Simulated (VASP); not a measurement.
# NiAgO2: structure and properties in VASP, part 6 of 8

What structure and properties does optB86b-vdW + U give NiAgO2, and how near are they to the measured ones? The start is a computed cell from the Materials Project.

VASP 6.6.1; optB86b-vdW, DFT+U (Ni d 5 eV), spin-polarised from a ferromagnetic start; plane waves and PAW (Ni, Ag, O).

Still holding for the runs below: The magnetic state follows from one typed start and may not be the lowest.

So far. Step 4 (Single point with fields (optB86b-vdW + U)): In this run the pressure is 0.02 GPa, small enough to go on. Step 5 (Band structure (optB86b-vdW + U)): There is no gap at this level. The relaxed cell has a = 2.931, c = 12.183 Å (conventional setting).

### 6. Density of states (optB86b-vdW + U)

Here the states are counted by energy and projected on the atoms. The mesh is finer than in the run before.

File INCAR:

```
SYSTEM = NiAgO2
PREC = Accurate
ENCUT = 520
EDIFF = 1E-06
NELM = 100
ISMEAR = -5
SIGMA = 0.05
LREAL = .FALSE.
ALGO = Normal
GGA = MK
AGGAC = 0
LUSE_VDW = .TRUE.
PARAM1 = 0.1234
PARAM2 = 1
LASPH = .TRUE.
NBANDS = 59
ISPIN = 2
MAGMOM = 1.298 1.298 -0.091 -0.091 -0.096 -0.096 -0.096 -0.096
LDAU = .TRUE.
LDAUTYPE = 2
LDAUL = 2 -1 -1
LDAUU = 5 0 0
LDAUJ = 0 0 0
LDAUPRINT = 1
LMAXMIX = 4
LORBIT = 11
LWAVE = .FALSE.
LCHARG = .FALSE.
KPAR = 4
NEDOS = 2001
```

File POSCAR:

```
NiAgO2
1.0
    2.9308697717      0.0000000000      0.0000000000
   -1.4654348858      2.5382076775      0.0000000000
    0.0000000000      0.0000000000     12.1828271387
Ni Ag O
2 2 4
Direct
    0.0000000000      0.0000000000      0.5000000000
    0.0000000000      0.0000000000      0.0000000000
    0.6666666700      0.3333333300      0.7500000000
    0.3333333300      0.6666666700      0.2500000000
    0.3333333300      0.6666666700      0.4183611925
    0.6666666700      0.3333333300      0.9183611925
    0.6666666700      0.3333333300      0.5816388075
    0.3333333300      0.6666666700      0.0816388075
```

File KPOINTS:

```
Automatic mesh
0
Gamma
11 11 3
0 0 0
```

The projector-augmented-wave data sets are Ni, Ag and O (PBE family, release 64).

On the command line:

```console
mpirun -np 4 vasp_std
```

The log of the run:

```text
[... set-up lines as in an earlier step ...]
 entering main loop
       N       E                     dE             d eps       ncg     rms          rms(c)
DAV:   1     0.677122317796E+03    0.67712E+03   -0.28982E+04  7568   0.129E+03
DAV:   2     0.553224547618E+02   -0.62180E+03   -0.55179E+03  7728   0.352E+02
DAV:   3    -0.238365936258E+02   -0.79159E+02   -0.73770E+02  8385   0.128E+02
DAV:   4    -0.264294451045E+02   -0.25929E+01   -0.25774E+01  8455   0.246E+01
DAV:   5    -0.264606507174E+02   -0.31206E-01   -0.31224E-01  9435   0.265E+00    0.389E+01
DAV:   6    -0.207464101792E+02    0.57142E+01   -0.57849E+01  9451   0.943E+01    0.389E+01
DAV:   7    -0.188212231172E+02    0.19252E+01   -0.11972E+01  9470   0.616E+01    0.184E+01
DAV:   8    -0.192472083519E+02   -0.42599E+00   -0.23292E+00  8797   0.118E+01    0.108E+01
DAV:   9    -0.194886598903E+02   -0.24145E+00   -0.45439E-01  9212   0.507E+00    0.349E+00
DAV:  10    -0.195543357178E+02   -0.65676E-01   -0.71586E-02  9881   0.443E+00    0.100E+00
DAV:  11    -0.195707005615E+02   -0.16365E-01   -0.69016E-02  8498   0.175E+00    0.498E-01
DAV:  12    -0.195733258821E+02   -0.26253E-02   -0.76501E-03  9073   0.486E-01    0.196E-01
DAV:  13    -0.195738414156E+02   -0.51553E-03   -0.44960E-04 10121   0.476E-01    0.946E-02
DAV:  14    -0.195739363302E+02   -0.94915E-04   -0.44032E-04  8218   0.138E-01    0.416E-02
DAV:  15    -0.195739489201E+02   -0.12590E-04   -0.23690E-05  8694   0.409E-02    0.196E-02
DAV:  16    -0.195739496383E+02   -0.71812E-06   -0.68690E-06  8825   0.243E-02
   1 F= -.19573950E+02 E0= -.19573950E+02  d E =0.000000E+00  mag=     2.0001
 -----------------------------------------------------------------------------
|                                                                             |
|           W    W    AA    RRRRR   N    N  II  N    N   GGGG   !!!           |
|           W    W   A  A   R    R  NN   N  II  NN   N  G    G  !!!           |
|           W    W  A    A  R    R  N N  N  II  N N  N  G       !!!           |
|           W WW W  AAAAAA  RRRRR   N  N N  II  N  N N  G  GGG   !            |
|           WW  WW  A    A  R   R   N   NN  II  N   NN  G    G                |
|           W    W  A    A  R    R  N    N  II  N    N   GGGG   !!!           |
|                                                                             |
|     Tetrahedron method does not include variations of the Fermi             |
|     occupations, so forces and stress will be inaccurate. We suggest        |
|     using a different smearing scheme ISMEAR = 1 or 2 for metals in         |
|     relaxations.                                                            |
|                                                                             |
 -----------------------------------------------------------------------------
```

The job ended after 3.6 min (4 MPI ranks of Intel Xeon Platinum 8259CL at 2.50GHz (Skylake/Cascade Lake), shared host; peak memory 3 GiB; 13 min of CPU time).

OUTCAR, selected parts (step 6):

```text
   k-points           NKPTS =     32   k-points in BZ     NKDIM =     32   number of bands    NBANDS=     59

   NELECT =      66.0000    total number of electrons

atom =   1  type =  1  l = 2

 onsite density matrix

spin component  1

  0.9628  0.0000 -0.0000 -0.0261 -0.0000
  0.0000  0.9422 -0.0000  0.0000 -0.0261
 -0.0000 -0.0000  0.9802  0.0000  0.0000
 -0.0261  0.0000  0.0000  0.9422 -0.0000
 -0.0000 -0.0261  0.0000 -0.0000  0.9628

spin component  2

  0.7346  0.0000 -0.0000 -0.3340 -0.0000
  0.0000  0.5337 -0.0000  0.0000 -0.3340
 -0.0000 -0.0000  0.9789  0.0000  0.0000
 -0.3340  0.0000  0.0000  0.5337 -0.0000
 -0.0000 -0.3340  0.0000 -0.0000  0.7346

 occupancies and eigenvectors

  o =  0.2854  v =  0.0000  0.0000  0.0000  0.0000  0.0000  0.5048 -0.4279  0.0000  0.6789 -0.3181      0.0000  0.0000  0.0000  0.0000  0.0000  0.0000  0.0000  0.0000  0.0000  0.0000
  o =  0.2854  v =  0.0000  0.0000  0.0000  0.0000  0.0000 -0.3181 -0.6789 -0.0000 -0.4279 -0.5048      0.0000  0.0000  0.0000  0.0000  0.0000  0.0000  0.0000  0.0000  0.0000  0.0000
  o =  0.9244  v = -0.4756  0.4410 -0.0000 -0.6996  0.2998  0.0000  0.0000  0.0000  0.0000  0.0000      0.0000  0.0000  0.0000  0.0000  0.0000  0.0000  0.0000  0.0000  0.0000  0.0000
  o =  0.9244  v = -0.2998 -0.6996 -0.0000 -0.4410 -0.4756  0.0000  0.0000  0.0000  0.0000  0.0000      0.0000  0.0000  0.0000  0.0000  0.0000  0.0000  0.0000  0.0000  0.0000  0.0000
  o =  0.9789  v =  0.0000  0.0000  0.0000  0.0000  0.0000 -0.0000 -0.0000 -1.0000  0.0000  0.0000      0.0000  0.0000  0.0000  0.0000  0.0000  0.0000  0.0000  0.0000  0.0000  0.0000
  o =  0.9802  v = -0.0000 -0.0000 -1.0000  0.0000  0.0000  0.0000  0.0000  0.0000  0.0000  0.0000      0.0000  0.0000  0.0000  0.0000  0.0000  0.0000  0.0000  0.0000  0.0000  0.0000
  o =  0.9805  v = -0.6996 -0.2998  0.0000  0.4756  0.4410  0.0000  0.0000  0.0000  0.0000  0.0000      0.0000  0.0000  0.0000  0.0000  0.0000  0.0000  0.0000  0.0000  0.0000  0.0000
  o =  0.9805  v =  0.4410 -0.4756 -0.0000 -0.2998  0.6996  0.0000  0.0000  0.0000  0.0000  0.0000      0.0000  0.0000  0.0000  0.0000  0.0000  0.0000  0.0000  0.0000  0.0000  0.0000
  o =  0.9830  v =  0.0000  0.0000  0.0000  0.0000  0.0000 -0.6788 -0.3182  0.0000  0.5047  0.4280      0.0000  0.0000  0.0000  0.0000  0.0000  0.0000  0.0000  0.0000  0.0000  0.0000
  o =  0.9830  v =  0.0000  0.0000  0.0000  0.0000  0.0000  0.4280 -0.5047 -0.0000 -0.3182  0.6788      0.0000  0.0000  0.0000  0.0000  0.0000  0.0000  0.0000  0.0000  0.0000  0.0000

atom =   2  type =  1  l = 2

 onsite density matrix

spin component  1

  0.9628 -0.0000 -0.0000  0.0261 -0.0000
 -0.0000  0.9422  0.0000  0.0000  0.0261
 -0.0000  0.0000  0.9802 -0.0000  0.0000
  0.0261  0.0000 -0.0000  0.9422  0.0000
 -0.0000  0.0261  0.0000  0.0000  0.9628

spin component  2

  0.7346 -0.0000 -0.0000  0.3340 -0.0000
 -0.0000  0.5337  0.0000  0.0000  0.3340
 -0.0000  0.0000  0.9789 -0.0000  0.0000
  0.3340  0.0000 -0.0000  0.5337  0.0000
 -0.0000  0.3340  0.0000  0.0000  0.7346

 occupancies and eigenvectors

  o =  0.2854  v =  0.0000  0.0000  0.0000  0.0000  0.0000  0.5048  0.4279  0.0000 -0.6789 -0.3181      0.0000  0.0000  0.0000  0.0000  0.0000  0.0000  0.0000  0.0000  0.0000  0.0000
  o =  0.2854  v =  0.0000  0.0000  0.0000  0.0000  0.0000 -0.3181  0.6789 -0.0000  0.4279 -0.5048      0.0000  0.0000  0.0000  0.0000  0.0000  0.0000  0.0000  0.0000  0.0000  0.0000
  o =  0.9244  v = -0.4756 -0.4410 -0.0000  0.6996  0.2998  0.0000  0.0000  0.0000  0.0000  0.0000      0.0000  0.0000  0.0000  0.0000  0.0000  0.0000  0.0000  0.0000  0.0000  0.0000
  o =  0.9244  v = -0.2998  0.6996 -0.0000  0.4410 -0.4756  0.0000  0.0000  0.0000  0.0000  0.0000      0.0000  0.0000  0.0000  0.0000  0.0000  0.0000  0.0000  0.0000  0.0000  0.0000
  o =  0.9789  v =  0.0000  0.0000  0.0000  0.0000  0.0000 -0.0000  0.0000 -1.0000 -0.0000  0.0000      0.0000  0.0000  0.0000  0.0000  0.0000  0.0000  0.0000  0.0000  0.0000  0.0000
  o =  0.9802  v = -0.0000  0.0000 -1.0000 -0.0000  0.0000  0.0000  0.0000  0.0000  0.0000  0.0000      0.0000  0.0000  0.0000  0.0000  0.0000  0.0000  0.0000  0.0000  0.0000  0.0000
  o =  0.9805  v = -0.6996  0.2998  0.0000 -0.4756  0.4410  0.0000  0.0000  0.0000  0.0000  0.0000      0.0000  0.0000  0.0000  0.0000  0.0000  0.0000  0.0000  0.0000  0.0000  0.0000
  o =  0.9805  v =  0.4410  0.4756 -0.0000  0.2998  0.6996  0.0000  0.0000  0.0000  0.0000  0.0000      0.0000  0.0000  0.0000  0.0000  0.0000  0.0000  0.0000  0.0000  0.0000  0.0000
  o =  0.9830  v =  0.0000  0.0000  0.0000  0.0000  0.0000 -0.6789  0.3181  0.0000 -0.5048  0.4279      0.0000  0.0000  0.0000  0.0000  0.0000  0.0000  0.0000  0.0000  0.0000  0.0000
  o =  0.9830  v =  0.0000  0.0000  0.0000  0.0000  0.0000  0.4279  0.5048 -0.0000  0.3181  0.6789      0.0000  0.0000  0.0000  0.0000  0.0000  0.0000  0.0000  0.0000  0.0000  0.0000

 E-fermi :   5.6912

 spin component 1
 k-point     1 :       0.0000    0.0000    0.0000
  band No.  band energies     occupation
    ...
     28       3.1958      1.00000
     29       4.2201      1.00000
     30       4.2201      1.00000
     31       4.7719      1.00000
     32       4.7719      1.00000
     33       6.0507      0.00000
     34       6.0507      0.00000
     35       6.3337      0.00000
     36       6.3337      0.00000
     37       7.6978      0.00000
    ...

 k-point     2 :       0.0909    0.0000    0.0000
  band No.  band energies     occupation
    ...
     28       3.1991      1.00000
     29       3.9378      1.00000
     30       4.2086      1.00000
     31       4.6302      1.00000
     32       4.7503      1.00000
     33       5.7837      0.28988
     34       6.0021     -0.05364
     35       6.0986      0.00000
     36       6.2924      0.00000
     37       7.8652      0.00000
    ...

Total vdW correction in eV:     12.8963448

  Total       -0.0679248     -0.0679248      0.2281984     -0.0000000      0.0000000     -0.0000000
  in kB       -1.2007909     -1.2007909      4.0341449     -0.0000000      0.0000000     -0.0000000
  external PRESSURE =       0.5441877 kB  Pullay stress =       0.0000000 kB

 POSITION                                       TOTAL-FORCE (eV/Angst)
 -----------------------------------------------------------------------------------
      0.00000      0.00000      6.09141        -0.000000      0.000000      0.000000
      0.00000      0.00000      0.00000        -0.000000      0.000000      0.000000
      1.46543      0.84607      9.13712        -0.000000      0.000000      0.000000
     -0.00000      1.69214      3.04571        -0.000000     -0.000000     -0.000000
     -0.00000      1.69214      5.09682        -0.000000      0.000000      0.057642
      1.46543      0.84607     11.18824         0.000000     -0.000000      0.057642
      1.46543      0.84607      7.08601         0.000000     -0.000000     -0.057642
     -0.00000      1.69214      0.99459         0.000000      0.000000     -0.057642
 -----------------------------------------------------------------------------------
    total drift:                                0.000000     -0.000000      0.000000

  FREE ENERGIE OF THE ION-ELECTRON SYSTEM (eV)
  ---------------------------------------------------
  free  energy   TOTEN  =       -19.5739496383 eV

  energy  without entropy=      -19.5739496383  energy(sigma->0) =      -19.57394964

Total vdW correction in eV:     12.8963692

 magnetization (x)
# of ion       s       p       d       tot
------------------------------------------
    1        0.007   0.010   1.274   1.290
    2        0.007   0.010   1.274   1.290
    3       -0.004   0.011  -0.088  -0.081
    4       -0.004   0.011  -0.088  -0.081
    5        0.011  -0.108   0.000  -0.098
    6        0.011  -0.108   0.000  -0.098
    7        0.011  -0.108   0.000  -0.098
    8        0.011  -0.108   0.000  -0.098
--------------------------------------------------
tot          0.048  -0.392   2.373   2.029

[... 7 parts as in an earlier step ...]

[... 14 further parts left out ...]
```

With tetrahedra the forces and stress of a metal are not exact derivatives of the energy.

Numbers from this step:

- electronic steps: 16
- irreducible k points: 32
- Fermi energy: 5.691 eV
- pressure: 0.05442 GPa
- DOS at the Fermi level: 2.691 states/eV/cell

The density of states has structure finer than the step of the table below, so its rows give means over 0.5 eV, whole bins alone (the curve runs from -12.0 to 6.32 eV). Peaks (eV: height): total down -2.69: 7.93, -2.49: 10.1, -2.15: 9.31, 2.84: 7.64; total up -6.11: 9.61, -4.13: 9.60, -3.85: 11.2, -3.51: 10.2; Ni d up -6.11: 4.72, -4.13: 3.19, -3.85: 4.80, -3.65: 3.57; Ni d down -2.49: 5.09, -2.15: 3.41, 2.84: 5.44, 3.04: 4.35; Ag d up -4.95: 3.37, -4.20: 4.24, -3.85: 4.94, -3.51: 5.86.

States under -12.0 eV and over 6.3 eV are left out. The density of states by energy, zero at the Fermi level; means over each step; 7 of 17 lines; values in states/eV/cell:

```
energy (eV)  total down  total up  Ni d up  Ni d down  Ag d up  Ag d down   O p up
       -8.0           0         0        0          0        0          0        0
       -7.5      0.0834     0.147   0.0323     0.0137   0.0220     0.0143   0.0493
       -7.0        1.23      2.66    0.801      0.210    0.344      0.208    0.827
       -6.5        2.52      3.58     1.46      0.438    0.356      0.444     1.03
       -6.0        2.30      5.63     2.70      0.355    0.465      0.410     1.51
       -5.5        3.16      2.91     1.01      0.509    0.488      0.753    0.740
       -5.0        4.82      4.18    0.928      0.557     1.86       2.26    0.529
       -4.5        5.07      4.73     1.82      0.738     1.69       2.36    0.568
       -4.0        5.89      7.88     2.97       1.06     3.48       2.67    0.605
       -3.5        6.13      7.38     2.47       1.76     3.79       2.48    0.463
       -3.0        6.15      4.52     1.35       2.07     1.84       2.56    0.664
       -2.5        7.31      4.68     1.04       3.12     1.55       1.72     1.21
       -2.0        5.72      3.52    0.574       2.05    0.674      0.843     1.54
       -1.5        3.10      2.94    0.465      0.739    0.605      0.514     1.25
       -1.0        1.34      1.85    0.314      0.146    0.458      0.444    0.689
       -0.5        1.32      2.19    0.636      0.150    0.218      0.647    0.913
        0.0           0      3.21    0.883          0    0.349          0     1.46
        0.5           0      2.16    0.590          0    0.240          0     1.06
        1.0           0         0        0          0        0          0        0
        1.5      0.0436         0        0     0.0240        0    0.00411        0
        2.0        1.50    0.0202   3.8e-4      0.726  0.00563      0.156  0.00417
        2.5        2.56     0.304  0.00669       1.49   0.0786      0.142   0.0795
        3.0        4.55      1.32   0.0296       3.03    0.242     0.0992    0.328
        3.5        1.78      1.52   0.0423      0.489    0.235      0.179    0.357
        4.0        1.08     0.412  0.00599      0.212   0.0461      0.109   0.0543
        4.5       0.272     0.210  0.00219     0.0202   0.0246     0.0286   0.0203
        5.0       0.161     0.145  0.00114    0.00621   0.0177     0.0183   0.0119
        5.5       0.110     0.102   8.3e-4    0.00241   0.0106     0.0117  0.00670
        6.0      0.0779    0.0817   7.5e-4    0.00111  0.00137    0.00125  0.00681
```

Force by atom:

```
atom  x (eV/Å)  y (eV/Å)  z (eV/Å)    size
 Ni1    0.0000    0.0000    0.0000  0.0000
 Ni2    0.0000    0.0000    0.0000  0.0000
 Ag3    0.0000    0.0000    0.0000  0.0000
 Ag4    0.0000    0.0000    0.0000  0.0000
  O5    0.0000    0.0000    0.0576  0.0576
  O6    0.0000    0.0000    0.0576  0.0576
  O7    0.0000    0.0000   -0.0576  0.0576
  O8    0.0000    0.0000   -0.0576  0.0576
```

The finer mesh and the other smearing move the Fermi level by -0.02 eV from the 8×8×2 run, a small shift, which tests the Fermi level alone. Of the states within 0.3 eV of the Fermi level, the largest shares in the PAW spheres are O p 45 %, Ni d 27 % and Ag d 11 %. The rest lies in smaller channels or between the spheres.

(Continued in part 7 of 8.)

[Lines on the potential files, build, host, timing and source positions are cut from VASP's logs without a mark.]

[Logs are printed without paths, hosts, clocks, repeated set-up lines and the standing remarks that a program may print on its own settings, such as how far it seeks lower states.]

[Hosts, paths, dates, database ids (printed as entryN), source tags and the programs' standing remarks are cut or masked in the printed files.]

[A measured line is paired with the nearest computed mode of its activity, which favours agreement.]

[In band tables of VASP the shares of atoms and orbitals are scaled to a sum of 1 inside the atoms' spheres.]
